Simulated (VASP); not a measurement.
These are PBE GGA, VASP's PBE PAW potentials (set 64) (plane waves; VASP) values and carry that method's errors.

VASP ran on this input.

### POSCAR
```
Ti(100) slab
1
    4.6506628932     0.0000000000     0.0000000000
    0.0000000000     2.9338911632     0.0000000000
    0.0000000000     0.0000000000    30.1630366868
Ti
12
Direct
  0.2500000000   0.5000000000   0.3050155812
  0.7500000000   0.0000000000   0.2778250359
  0.2500000000   0.0000000000   0.3878352438
  0.7500000000   0.5000000000   0.3582646083
  0.2500000000   0.5000000000   0.4719350184
  0.7500000000   0.0000000000   0.4428645699
  0.2500000000   0.0000000000   0.5571354301
  0.7500000000   0.5000000000   0.5280649816
  0.2500000000   0.5000000000   0.6417353917
  0.7500000000   0.0000000000   0.6121647562
  0.2500000000   0.0000000000   0.7221749641
  0.7500000000   0.5000000000   0.6949844188
```

File KPOINTS:
```
Automatic mesh
0
Gamma
6 9 1
0 0 0
```

### INCAR
```
SYSTEM=Ti(100) slab
PREC=Normal; ENCUT=400; LREAL=.False.
LASPH=.True.
EDIFF=1E-5; NELM=100; NELMIN=4
ALGO=Normal; LMAXMIX=4
ISMEAR=1; SIGMA=0.1
GGA=PE
IBRION=2; NSW=120; ISIF=2
EDIFFG=-0.03
LWAVE=.True.; LCHARG=.False.
DIPOL=0.5 0.5 0.5
LDIPOL=.True.; IDIPOL=3
```

POTCAR, in this order: Ti_sv (PBE.64 set). Program: vasp_std.

Question: Predict the energy per atom (σ→0), band gap (on the k-mesh).

Answer: 
The energy per atom (σ→0) is -7.541 eV/atom and the band gap (on the k-mesh) comes out as none (metal, semimetal or under 0.01 eV).

File OSZICAR:
```
...
DAV:   2    -0.904942416356E+02   -0.20031E-02   -0.21619E-02  3848   0.720E-01    0.107E-01
DAV:   3    -0.904945344878E+02   -0.29285E-03   -0.34321E-03  5176   0.478E-01    0.137E-01
DAV:   4    -0.904941884031E+02    0.34608E-03   -0.19194E-03  5136   0.323E-01    0.551E-02
DAV:   5    -0.904941531872E+02    0.35216E-04   -0.36882E-04  4514   0.140E-01    0.382E-02
DAV:   6    -0.904941497999E+02    0.33873E-05   -0.23471E-04  4384   0.118E-01    0.370E-02
DAV:   7    -0.904941340154E+02    0.15784E-04   -0.14768E-04  4220   0.109E-01    0.150E-02
DAV:   8    -0.904941361825E+02   -0.21671E-05   -0.47965E-05  3434   0.609E-02
   4 F= -.90494136E+02 E0= -.90489335E+02  d E =-.537327E-03
```

The cell is a thin slab with vacuum, built from Ti (hcp): (100) face.
